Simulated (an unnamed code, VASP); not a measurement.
# Cross-check of W2NO2 between VASP and the unnamed code, part 2 of 2

Aim: how closely do two programs agree when they are given the same cell, functional and k mesh? The cell is taken from a series of runs on this material, whose earlier steps may have relaxed, scaled, displaced or heated it; both programs get it as it stands.

VASP 6.6.1 and the unnamed code.

So far. Step 4 (Differences): The forces differ by 86 meV/Å r.m.s., which is 5.2 % of the r.m.s. force of 1.653 eV/Å (both taken over all components). Where the cell holds vacuum, a pressure given here is an average over it and none of the material.

### Step 6. The unnamed code: single point, LDA, pair 2

Level of this step: the unnamed code beside VASP: Kohn-Sham DFT, plane waves, LDA (unnamed code).

A single point takes one fixed geometry, so differences don't come from the geometry; what else differs is listed under the comparison. This pair takes another cell of the material, with 10 atoms against 5 for the pair before.

The cell is taken from a series of runs on this material, whose earlier steps may have relaxed, scaled, displaced or heated it; both programs get it as it stands.

input.yaml reads:

```yaml
crystal:
  lattice:
    - [3.1366917155, 0.0, 0.0]
    - [0.0, 5.4329094189, 0.0]
    - [0.0, 0.0, 32.6]
  atoms:
    - { symbol: "N", position: [0.5, 0.5015162098, 0.3079491602] }
    - { symbol: "N", position: [0.0, -0.0015162098, 0.3055477724] }
    - { symbol: W, position: [0.0, 0.3301198003, 0.3382829694] }
    - { symbol: W, position: [0.5, 0.8365468664, 0.338163551] }
    - { symbol: W, position: [0.5, 0.1698801997, 0.2752139631] }
    - { symbol: W, position: [1.0, 0.6634531336, 0.2753333816] }
    - { symbol: O, position: [0.5, 0.1664757554, 0.3700570369] }
    - { symbol: O, position: [1.0, 0.666857578, 0.3688364502] }
    - { symbol: O, position: [0.0, 0.3335242446, 0.2434398956] }
    - { symbol: O, position: [0.5, 0.833142422, 0.2446604823] }
  periodic: [true, true, false]
kpoints:
  mp_grid: { grid: [12, 8, 1] }
hamiltonian:
  xc: lda
  pseudopotentials: { kind: paw, paw: { folder: soft_1 }, xc_functional: pbe }
scf:
  occupations: { method: methfessel_paxton, width: 0.2 }
output:
  forces: true
  stress: true
  eigenvalues: true
```

On the command line:

```bash
> dft run input.yaml --threads 4 --pin off --max-ram 16384MiB --backend cpu --events-out ev --progress --plain --runs-dir out
```

Numbers of over 12 decimals in the logs are rounded to 6 here.

The program printed:

```text
[...]
Crystal: 10 atoms, lattice volume = 555.548 Å³
Basis set: ecut = 420 eV, 10877 PW (Γ)
Bands: 55, of which v1, the nominal top of the filled ones, is band 45 counted from 1 (44 counted from 0)
Symmetry: 4 space group operations
[...]
k-points: 35 of 96
[...]
k-point 0: bands = [... 41 lower, -8.6242, -8.1507, -6.4461, -5.8260, -5.6499, -4.6180, -4.6110, -4.4004, ... 6 higher]
  k-point 1: bands = [... 41 lower, -8.3054, -8.1612, -6.5031, -5.9256, -5.6260, -4.5750, -4.5168, -4.3033, ... 6 higher]
  k-point 2: bands = [... 41 lower, -8.0420, -7.7848, -6.5057, -6.1844, -5.6002, -4.4232, -4.3425, -4.2437, ... 6 higher]
  k-point 34: bands = [... 41 lower, -8.1533, -5.8288, -5.8288, -5.6398, -5.6398, -4.4165, -4.4165, -4.0468, ... 6 higher]
[key lines of the parts left out:]
SCF converged after 10 iterations
Free energy (F): -43491.745147 eV
Fermi energy:    -5.754897 eV
P = ½ c Tr σ = -0.1223 N/m
```

It took 26 s on 4 threads of Arm Neoverse V1, shared host; peak memory 1.4 GiB.

### Step 7. VASP: single point, LDA, pair 2

The same cell, functional (in two slightly different forms), mesh and smearing now go to VASP, with its own data sets.

INCAR reads:

```
SYSTEM = W2NO2
PREC = Accurate
ENCUT = 520
EDIFF = 1E-06
NELM = 120
ISMEAR = 1
SIGMA = 0.2
LREAL = .FALSE.
ALGO = Normal
GGA = PW92
NBANDS = 39
LASPH = .TRUE.
LORBIT = 11
LWAVE = .FALSE.
LCHARG = .FALSE.
ISIF = 2
LDIPOL = .TRUE.
IDIPOL = 3
DIPOL = 0.5 0.5 0.307
LVHAR = .TRUE.
GGA_COMPAT = .FALSE.
NELMDL = -8
KPAR = 2
```

POSCAR reads:

```
W2NO2
1.0
    3.1366917155      0.0000000000      0.0000000000
    0.0000000000      5.4329094189      0.0000000000
    0.0000000000      0.0000000000     32.6000000000
N W O
2 4 4
Direct
    0.5000000000      0.5015162098      0.3079491602
    0.0000000000      0.9984837902      0.3055477724
    0.0000000000      0.3301198003      0.3382829694
    0.5000000000      0.8365468664      0.3381635510
    0.5000000000      0.1698801997      0.2752139631
    0.0000000000      0.6634531336      0.2753333816
    0.5000000000      0.1664757554      0.3700570369
    0.0000000000      0.6668575780      0.3688364502
    0.0000000000      0.3335242446      0.2434398956
    0.5000000000      0.8331424220      0.2446604824
```

KPOINTS reads:

```
Automatic mesh
0
Gamma
12 8 1
0 0 0
```

Potentials, in the order of the species: N, W and O (LDA family, release 64).

On the command line:

```bash
> mpirun -np 2 vasp_std
```

The program printed:

```text
[banner, memory and clock lines left out]
running    2 mpi-ranks, on    1 nodes
[...]
[... a notice as in an earlier step ...]

 LDA part: xc-table for (Slater(with rela. corr.)+PW92), standard interpolation
 POSCAR, INCAR and KPOINTS ok, starting setup
[...]
entering main loop
       N       E                     dE             d eps       ncg     rms          rms(c)
DAV:   1     0.546260646941E+03    0.54626E+03   -0.22002E+04  2858   0.113E+03
DAV:   2    -0.243765801955E+02   -0.57064E+03   -0.54866E+03  4200   0.273E+02
DAV:   3    -0.120779654303E+03   -0.96403E+02   -0.95106E+02  3373   0.129E+02
DAV:   4    -0.124153477480E+03   -0.33738E+01   -0.33333E+01  3692   0.262E+01
[...]
DAV:  26    -0.108189115446E+03   -0.11003E-05   -0.51919E-08  1897   0.129E-03    0.705E-04
DAV:  27    -0.108189117184E+03   -0.17380E-05   -0.12310E-07  1925   0.164E-03    0.477E-04
DAV:  28    -0.108189117514E+03   -0.33085E-06   -0.19496E-08  1757   0.734E-04
   1 F= -.10818912E+03 E0= -.10818846E+03  d E =-.197916E-02
```

Parts of OUTCAR (step 7):

```text
  Total        0.6351497      0.8612118      0.2464444      0.0000000      0.0107475      0.0000000
  in kB        1.8317439      2.4836971      0.7107350      0.0000000      0.0309952      0.0000000
  external PRESSURE =       1.6753920 kB  Pullay stress =       0.0000000 kB

 POSITION                                       TOTAL-FORCE (eV/Angst)
 -----------------------------------------------------------------------------------
      1.56835      2.72469     10.03914         0.000000      0.006664      0.021157
      0.00000      5.42467      9.96086         0.000000     -0.006664     -0.021157
      0.00000      1.79351     11.02802         0.000000     -0.231738     -0.003757
      1.56835      4.54488     11.02413         0.000000      0.210651     -0.047257
      1.56835      0.92294      8.97198         0.000000      0.231738      0.003757
      0.00000      3.60448      8.97587         0.000000     -0.210651      0.047257
      1.56835      0.90445     12.06386         0.000000      0.004123      0.083460
      0.00000      3.62298     12.02407         0.000000      0.009860      0.038617
      0.00000      1.81201      7.93614         0.000000     -0.004123     -0.083460
      1.56835      4.52639      7.97593         0.000000     -0.009860     -0.038617
 -----------------------------------------------------------------------------------
    total drift:                                0.000000      0.000006      0.000105

  FREE ENERGIE OF THE ION-ELECTRON SYSTEM (eV)
  ---------------------------------------------------
  free  energy   TOTEN  =      -108.1891175145 eV

  energy  without entropy=     -108.1871383503  energy(sigma->0) =     -108.18845779

[... 3 further parts left out ...]
[key lines of the parts left out:]
E-fermi :  -3.3540
```

This run has no spin polarisation, so a moment on W, if there is one, isn't seen.

### Step 8. Differences

What differs besides the data sets and the points named for the pairs above, as far as they apply: the data sets hold 90 valence electrons in the unnamed code (on its PAW soft_1 files) and 58 in VASP. Total energies have different zeros and are not compared.

Forces (eV/Å; atoms numbered as in POSCAR):

```
atom        unnamed x, y, z           VASP x, y, z
  N1    0.000, 0.011, 0.034    0.000, 0.007, 0.021
  N2  0.000, -0.011, -0.034  0.000, -0.007, -0.021
  W3   0.000, -0.226, 0.047  0.000, -0.232, -0.004
  W4   0.000, 0.190, -0.002   0.000, 0.211, -0.047
  W5   0.000, 0.226, -0.047    0.000, 0.232, 0.004
  W6   0.000, -0.190, 0.002   0.000, -0.211, 0.047
  O7    0.000, 0.006, 0.025    0.000, 0.004, 0.083
  O8   0.000, 0.011, -0.016    0.000, 0.010, 0.039
  O9  0.000, -0.006, -0.025  0.000, -0.004, -0.083
 O10   0.000, -0.011, 0.016  0.000, -0.010, -0.039
```

The forces differ by 28 meV/Å r.m.s., which is 32.6 % of the r.m.s. force of 0.085 eV/Å (both taken over all components). Where the cell holds vacuum, a pressure given here is an average over it and none of the material.

### Step 9. VASP: single point, LDA, pair 3

With cell and atoms fixed, the geometry can't cause a difference; cores, projectors, grids and the points listed under the comparison can.

INCAR is that of step 7.

POSCAR reads:

```
W2NO2
1.0
    3.1366917155      0.0000000000      0.0000000000
    0.0000000000      5.4329094189      0.0000000000
    0.0000000000      0.0000000000     32.6000000000
N W O
2 4 4
Direct
    0.5000000000      0.5030324195      0.3091498540
    0.0000000000      0.9969675805      0.3043470785
    0.0000000000      0.3269062673      0.3383426786
    0.5000000000      0.8397603994      0.3381038417
    0.5000000000      0.1730937327      0.2751542539
    0.0000000000      0.6602396006      0.2753930907
    0.5000000000      0.1662848441      0.3706673302
    0.0000000000      0.6670484893      0.3682261568
    0.0000000000      0.3337151559      0.2428296022
    0.5000000000      0.8329515107      0.2452707756
```

KPOINTS is that of step 7.

On the command line:

```bash
> mpirun -np 2 vasp_std
```

The program printed:

```text
[... set-up lines as in an earlier step ...]
 entering main loop
       N       E                     dE             d eps       ncg     rms          rms(c)
DAV:   1     0.546275446385E+03    0.54628E+03   -0.22000E+04  2858   0.113E+03
DAV:   2    -0.242541950872E+02   -0.57053E+03   -0.54835E+03  4192   0.273E+02
DAV:   3    -0.120766581089E+03   -0.96512E+02   -0.95216E+02  3351   0.129E+02
DAV:   4    -0.124179580566E+03   -0.34130E+01   -0.33739E+01  3692   0.263E+01
[...]
DAV:  26    -0.108215806447E+03   -0.15941E-05   -0.63731E-08  1953   0.128E-03    0.430E-04
DAV:  27    -0.108215808108E+03   -0.16608E-05   -0.79684E-08  1918   0.124E-03    0.352E-04
DAV:  28    -0.108215808420E+03   -0.31192E-06   -0.16929E-08  1743   0.612E-04
   1 F= -.10821581E+03 E0= -.10821490E+03  d E =-.272266E-02
```

Parts of OUTCAR (step 9):

```text
  Total        0.2050311      0.4756244      0.6757898      0.0000000      0.1500922      0.0000000
  in kB        0.5913009      1.3716799      1.9489482      0.0000000      0.4328592      0.0000000
  external PRESSURE =       1.3039763 kB  Pullay stress =       0.0000000 kB

 POSITION                                       TOTAL-FORCE (eV/Angst)
 -----------------------------------------------------------------------------------
      1.56835      2.73293     10.07829         0.000000      0.019496      0.013229
      0.00000      5.41643      9.92171         0.000000     -0.019496     -0.013229
      0.00000      1.77605     11.02997         0.000000     -0.415824      0.079536
      1.56835      4.56234     11.02219         0.000000      0.401707     -0.007155
      1.56835      0.94040      8.97003         0.000000      0.415824     -0.079536
      0.00000      3.58702      8.97781         0.000000     -0.401707      0.007155
      1.56835      0.90341     12.08375         0.000000      0.008293      0.114980
      0.00000      3.62401     12.00417         0.000000      0.037312      0.049130
      0.00000      1.81304      7.91625         0.000000     -0.008293     -0.114980
      1.56835      4.52535      7.99583         0.000000     -0.037312     -0.049130
 -----------------------------------------------------------------------------------
    total drift:                                0.000000      0.000004      0.000135

  FREE ENERGIE OF THE ION-ELECTRON SYSTEM (eV)
  ---------------------------------------------------
  free  energy   TOTEN  =      -108.2158084196 eV

  energy  without entropy=     -108.2130857585  energy(sigma->0) =     -108.21490087

[... 2 parts as in an earlier step ...]

[... 1 further part left out ...]
[key lines of the parts left out:]
E-fermi :  -3.3811
```

The run ends at a pressure of 0.13 GPa, with forces up to 0.42 eV/Å.

### Step 10. The unnamed code: single point, LDA, pair 3

The same cell, functional (in two slightly different forms), mesh and smearing now go to the unnamed code, which takes its cutoff from its data sets.

The cell is taken from a series of runs on this material, whose earlier steps may have relaxed, scaled, displaced or heated it; both programs get it as it stands.

input.yaml, the sections that differ from step 6:

```yaml
crystal:
  lattice:
    - [3.1366917155, 0.0, 0.0]
    - [0.0, 5.4329094189, 0.0]
    - [0.0, 0.0, 32.6]
  atoms:
    - { symbol: "N", position: [0.5, 0.5030324195, 0.309149854] }
    - { symbol: "N", position: [0.0, -0.0030324195, 0.3043470785] }
    - { symbol: W, position: [0.0, 0.3269062673, 0.3383426786] }
    - { symbol: W, position: [0.5, 0.8397603994, 0.3381038418] }
    - { symbol: W, position: [0.5, 0.1730937327, 0.2751542539] }
    - { symbol: W, position: [1.0, 0.6602396006, 0.2753930908] }
    - { symbol: O, position: [0.5, 0.1662848441, 0.3706673303] }
    - { symbol: O, position: [1.0, 0.6670484893, 0.3682261569] }
    - { symbol: O, position: [0.0, 0.3337151559, 0.2428296023] }
    - { symbol: O, position: [0.5, 0.8329515107, 0.2452707757] }
  periodic: [true, true, false]
# kpoints, hamiltonian, scf, output: as in step 6
```

On the command line:

```bash
> dft run input.yaml --threads 4 --pin off --max-ram 16384MiB --backend cpu --events-out ev --progress --plain --runs-dir out
```

The program printed:

```text
[...]
Crystal: 10 atoms, lattice volume = 555.548 Å³
Basis set: ecut = 420 eV, 10877 PW (Γ)
Bands: 55, of which v1, the nominal top of the filled ones, is band 45 counted from 1 (44 counted from 0)
Symmetry: 4 space group operations
[...]
k-points: 35 of 96
[...]
k-point 0: bands = [... 41 lower, -8.6153, -8.1389, -6.4737, -5.8351, -5.6948, -4.6384, -4.6085, -4.3916, ... 6 higher]
  k-point 1: bands = [... 41 lower, -8.3118, -8.1251, -6.5338, -5.9395, -5.6815, -4.5917, -4.5205, -4.3363, ... 6 higher]
  k-point 2: bands = [... 41 lower, -7.9739, -7.8064, -6.5458, -6.2068, -5.6717, -4.4328, -4.3716, -4.2539, ... 6 higher]
  k-point 34: bands = [... 41 lower, -8.1518, -5.8436, -5.8436, -5.6523, -5.6523, -4.4464, -4.4464, -4.0442, ... 6 higher]
[key lines of the parts left out:]
SCF converged after 10 iterations
Free energy (F): -43491.771851 eV
Fermi energy:    -5.783109 eV
P = ½ c Tr σ = -0.5107 N/m
```

Wall time 26 s (4 threads of Arm Neoverse V1, shared host); peak memory 1.4 GiB.

### Step 11. Side by side

What differs besides the data sets and the points named for the pairs above, as far as they apply: the data sets hold 90 valence electrons in the unnamed code (on its PAW soft_1 files) and 58 in VASP. Total energies have different zeros and are not compared.

Forces (eV/Å; atoms numbered as in POSCAR):

```
atom        unnamed x, y, z           VASP x, y, z
  N1    0.000, 0.029, 0.038    0.000, 0.019, 0.013
  N2  0.000, -0.029, -0.038  0.000, -0.019, -0.013
  W3   0.000, -0.399, 0.137   0.000, -0.416, 0.080
  W4    0.000, 0.366, 0.040   0.000, 0.402, -0.007
  W5   0.000, 0.399, -0.137   0.000, 0.416, -0.080
  W6  0.000, -0.366, -0.040   0.000, -0.402, 0.007
  O7    0.000, 0.010, 0.054    0.000, 0.008, 0.115
  O8   0.000, 0.038, -0.002    0.000, 0.037, 0.049
  O9  0.000, -0.010, -0.054  0.000, -0.008, -0.115
 O10   0.000, -0.038, 0.002  0.000, -0.037, -0.049
```

The forces differ by 31 meV/Å r.m.s., which is 19.8 % of the r.m.s. force of 0.155 eV/Å (both taken over all components). Where the cell holds vacuum, a pressure given here is an average over it and none of the material.

### Step 12. Results

* r.m.s. force difference (single point, LDA, pair 1): 5.2 % of the r.m.s. force
* r.m.s. force difference (single point, LDA, pair 2): 28 meV/Å
* r.m.s. force difference (single point, LDA, pair 3): 31 meV/Å

**Reading.** The r.m.s. force difference is 31 meV/Å (single point, LDA, pair 3), beyond the 12 meV/Å picked in this series as the mark of a large difference. The data sets hold unlike numbers of valence electrons (45 in the unnamed code and 29 in VASP and 90 in the unnamed code and 58 in VASP), so part of the differences may come from the potentials. For single point, LDA, pair 1, no further run moves any of the tabulated differences by more than a quarter of its size. What causes the difference of the single point, LDA, pair 2 pair stays open here. What causes the difference of the single point, LDA, pair 3 pair stays open here. 3 further pairs of this series are not shown here. How closely two codes agree says nothing of how well the functional describes the real material.

[Lines on the potential files, build, host, timing and source positions are cut from VASP's logs without a mark.]

[Logs are printed without paths, hosts, clocks, repeated set-up lines and the standing remarks that a program may print on its own settings, such as how far it seeks lower states.]

[Hosts, paths, dates, database ids (printed as entryN), source tags and the programs' standing remarks are cut or masked in the printed files.]

[VASP runs that did not converge can be left out without a line of their own.]
